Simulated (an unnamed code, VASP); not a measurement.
## C (Graphite) in two plane-wave programs

Wanted: the spread between two codes on one cell, functional and k mesh. The cell is taken from a series of VASP runs on this material, whose earlier steps may have relaxed, scaled or displaced it; both programs get it as it stands.

Method: plane waves, with VASP 6.6.1 beside it; zone-centre phonons at r2SCAN and elastic constants at r2SCAN, in the unnamed code.

**1. Set-up**

The structure is hexagonal, space group P6_3/mmc (No. 194). The conventional cell has a = 2.458 Å, b = 2.458 Å, c = 7.043 Å, α = 90.00°, β = 90.00°, γ = 120.00°. Nearest to C lie 3 C at 1.42 Å. Nearest to C lie 3 C at 1.42 Å.

**2. The unnamed code: zone-centre phonons, r2SCAN**

The unnamed code runs on its default PAW (the set named soft_2) files.

Second derivatives magnify differences that forces hide, and they need a tight electronic threshold.

The input, input.yaml:

```yaml
crystal:
  lattice:
    - [2.4577244844, 0.0, 0.0]
    - [-1.2288622422, 2.128451839, 0.0]
    - [0.0, 0.0, 7.0433122911]
  atoms:
    - { symbol: C, position: [0.0, 0.0, 0.25] }
    - { symbol: C, position: [0.0, 0.0, 0.75] }
    - { symbol: C, position: [0.3333333333, 0.6666666667, 0.25] }
    - { symbol: C, position: [0.6666666667, 0.3333333333, 0.75] }
hamiltonian:
  xc: r2scan
  pseudopotentials: { kind: paw }
kpoints:
  mp_grid: { grid: [20, 20, 6] }
scf:
  occupations: { method: gaussian, width: 0.05 }
phonons:
  method: dfpt
  qpoints: [[0, 0, 0]]
```

Run with:

```console
> dft run input.yaml --threads 4 --pin off --max-ram 9216MiB --backend cpu --events-out ev --progress --plain --runs-dir out
```

Numbers of over 12 decimals in the logs are rounded to 6 here.

Log:

```text
Engine: dft, aarch64-unknown-linux-gnu
Pseudopotentials: kind: paw
Pseudopotential: C, paw, valence charge 4, recommended cutoff 500 eV (meta_gga), C.paw
Functional definition: r2SCAN
  parameter k0 = 0.174
  parameter k1 = 0.065
  parameter a1 = 4.9479
  exchange = r2scan_x(k0 = k0, k1 = k1, a1 = a1)
  correlation = r2scan_c
Crystal: 4 atoms, lattice volume = 36.845 Å³
Basis set: ecut = 500 eV, 955 PW (Γ), exchange–correlation on 90×90×270 points (125 copies of the dense FFT grid, shifted against one another)
Bands: 12, of which v1, the nominal top of the filled ones, is band 8 counted from 1 (7 counted from 0)
Symmetry: 24 space group operations
k-points: 642 of 2400 (irreducible under 2 space group operations, time reversal used)
Non-local potential: C, projectors of the file, l = 0: 2, l = 1: 2, l = 2: 1
PAW form: soft (Blöchl's): semilocal exchange-correlation on the pseudo side does not see the compensation charge
PAW frozen core: C, regenerated for the run's functional (the file was generated under x = pbe(κ = 0.804, μ = 0.219515), c = pbe(β = 0.066725))
PAW one-centre angular grid: C, 302 points (default); XC on 239 of its mesh's 2573 points in the sphere
Initial density: superposition of atomic densities (neutral atoms: chi_scale 0, normalization atom), corrected by the library's trained network
Initial wavefunctions: pseudopotential atomic-orbital guess
Functional: x = r2scan, c = r2scan; τ floored in thin density (d = 2e-4 eV/Å³)
SCF iter   1: F=—  HF=-1006.598557 eV  |F-HF|=—  |Δ(HF+E_count)|=         —  Δρ=7.40e-3  dr2=5.63e-3  dr2_τ=8.20e-1  ethr=1.77e-3  ⟨swp⟩=6.4  Hψ=44764  notcnv=0
preconditioner: auto → none  [insulator: Δε(μ)=0.675 eV  Ē_g=16.591 eV  σ=0.050 eV  W_gap=1.00  n_scr=4 (ndim 8)  ℏωp=24.5 eV  f_vac=0.036  D(μ)=0.00/eV (n_scr^D=0)  ε∞_Penn≈3.2]
SCF iter   2: F=—  HF=-1006.674288 eV  |F-HF|=—  |Δ(HF+E_count)|=   7.57e-2  Δρ=4.71e-3  dr2=2.36e-3  dr2_τ=1.20e-4  ethr=3.52e-5  ⟨swp⟩=2.0  Hψ=20548  notcnv=0
SCF iter   3: F=—  HF=-1006.674615 eV  |F-HF|=—  |Δ(HF+E_count)|=   3.28e-4  Δρ=2.13e-3  dr2=8.10e-4  dr2_τ=9.36e-5  ethr=1.48e-5  ⟨swp⟩=2.0  Hψ=13490  notcnv=0
SCF iter   4: F=—  HF=-1006.674492 eV  |F-HF|=—  |Δ(HF+E_count)|=   1.23e-4  Δρ=8.96e-4  dr2=1.30e-4  dr2_τ=4.86e-6  ethr=5.06e-6  ⟨swp⟩=2.0  Hψ=12465  notcnv=0
SCF iter   5: F=—  HF=-1006.674473 eV  |F-HF|=—  |Δ(HF+E_count)|=   1.91e-5  Δρ=1.27e-4  dr2=5.00e-6  dr2_τ=7.22e-7  ethr=8.15e-7  ⟨swp⟩=2.8  Hψ=13162  notcnv=0
SCF iter   6: F=—  HF=-1006.674472 eV  |F-HF|=—  |Δ(HF+E_count)|=   1.30e-6  Δρ=2.39e-5  dr2=9.00e-8  dr2_τ=7.01e-9  ethr=3.13e-8  ⟨swp⟩=2.6  Hψ=13482  notcnv=0
SCF iter   7: F=—  HF=-1006.674472 eV  |F-HF|=—  |Δ(HF+E_count)|=   1.27e-7  Δρ=1.26e-6  dr2=2.81e-10  dr2_τ=6.28e-11  ethr=5.63e-10  ⟨swp⟩=2.7  Hψ=12703  notcnv=0
SCF iter   8: F=—  HF=-1006.674472 eV  |F-HF|=—  |Δ(HF+E_count)|=  3.06e-10  Δρ=4.02e-7  dr2=2.43e-11  dr2_τ=2.13e-12  ethr=1.76e-12  ⟨swp⟩=2.3  Hψ=13235  notcnv=0
SCF iter   9: F=-1006.674472 eV  HF=-1006.674472 eV  |F-HF|=6.82e-13  |Δ(HF+E_count)|=  6.37e-12  Δρ=2.27e-8  dr2=1.51e-13  dr2_τ=1.42e-14  ethr=1.00e-12  ⟨swp⟩=6.1  Hψ=34419  notcnv=0
SCF 1 converged in 9 iterations: F = -1006.674472 eV  dr2 = 1.51e-13
  greatest PAW one-centre occupation: 0.687 electrons in one spin orbital (limit 2), on the C atom at site 1 (counted from 0), in its partial waves of l = 0
DFPT response loops at Γ: preconditioner auto → Resta (q_TF=auto, 2.374 Å⁻¹)  ε∞=9.4 (no band partly filled); β = 1.00, the filter's whole step (`scf.mixing.beta` (0.50) is not read by the response loops at its default; to damp them type it under 1.00, their step now; it binds the ground state too); Broyden in place of MSR1
SCF converged after 9 iterations
Free energy (F): -1006.674472 eV
Harris-Foulkes:  -1006.674472 eV  (|F-HF|=6.82e-13)
Internal energy: -1006.674472 eV  (E = F + TS)
E sigma→0 (E₀):  -1006.674472 eV
Fermi energy:    6.510931 eV
--- Per-component energies (eV) ---
  E_band       = -52.454126
  E_kinetic    = 363.196487
  E_local      = -662.068209  (includes V_loc(G=0)·N_el)
  E_nonlocal   = 107.731703
  E_hartree    = 206.265500
  E_xc         = -188.790199
  E_vxc        = -261.511358  (∫ρ·V_xc dr)
  E_paw        = -403.488006  (= ΣΔE_a)
  E_vpaw       = -26.980854  (= ΣTr[D̂ρ^β])
  E_aug_tail   = 0.000021  (compensation charges beyond the density's cutoff)
  E_vtau       = 14.647082  (kinetic-family band-sum trace: ∫τ·v_τ [+ j·A + Jᵃ·Aᵃ] dr)
  E_ewald      = -429.422674
  E_core_change = -0.099095  (= ΣΔE_core)
  E_smearing   = -0.000000  (= −TS)
  E_closure    = 0.000000  (closes the sum)
  Σ components = -1006.674472   (vs F -1006.674472, Δ=0.00e0)
--- Band table (eV; the first three rows and the last of 642) ---
  k-point 0: bands = [... 4 lower, 3.2393, 3.2393, 3.2508, 3.2508, 10.4930, 15.2165, 15.2165, 15.2521]
  k-point 1: bands = [... 4 lower, 3.2401, 3.2401, 3.2500, 3.2500, 10.7946, 15.2188, 15.2188, 15.2496]
  k-point 2: bands = [... 4 lower, 3.2422, 3.2422, 3.2479, 3.2479, 11.6409, 14.3580, 15.2252, 15.2252]
  k-point 641: bands = [... 4 lower, -3.0168, -3.0168, 3.5463, 3.5463, 9.5118, 9.5118, 17.2032, 17.2032]
--- Phonons (Γ-DFPT): 4 representative perturbations + reference, on 642 of 2400 k-points (Σ response iterations 26) ---
  k mesh reduced under 2 symmetry operations, with k and −k counted as one. Each operation leaves every solved perturbation unchanged. A smaller set is not considered because the functional reads the kinetic-energy density
  ASR residual: 9.447e-4 → 0.000e0 eV/Å²; symmetrization residual: 1.813e-7 eV/Å²
  ASR residual per site (eV/Å²): 8.23e-4 8.23e-4 9.45e-4 9.45e-4
  Γ frequencies (cm⁻¹): 0.00 0.00 0.00 34.27 34.27 94.98 887.78 889.67 1593.44 1593.44 1598.52 1598.52
  non-analytic LO–TO correction: not included (Born effective charges unavailable; polar crystals: no LO–TO splitting at Γ)
--- Phonons (arbitrary-q DFPT): 1 explicit q-point ---
  q = [0, 0, 0] (of the zone-centre solve; hermiticity 6.44e-9, symmetrization 1.61e-12): 0.00 0.00 0.00 34.27 34.27 94.98 887.78 889.67 1593.44 1593.44 1598.52 1598.52
  sum rule: each row above includes the acoustic sum rule's correction from the zone centre's row sums; it moved no ω² by more than (4.62 cm⁻¹)²
```

It took 98 s on 4 threads of Arm Neoverse V1, shared host; peak memory 1.6 GiB; 6.4 min of CPU time.

[end of part 1 of 3]

[Lines on the potential files, build, host, timing and source positions are cut from VASP's logs without a mark.]

[Logs are printed without paths, hosts, clocks, repeated set-up lines and the standing remarks that a program may print on its own settings, such as how far it seeks lower states.]

[Hosts, paths, dates, database ids (printed as entryN), source tags and the programs' standing remarks are cut or masked in the printed files.]
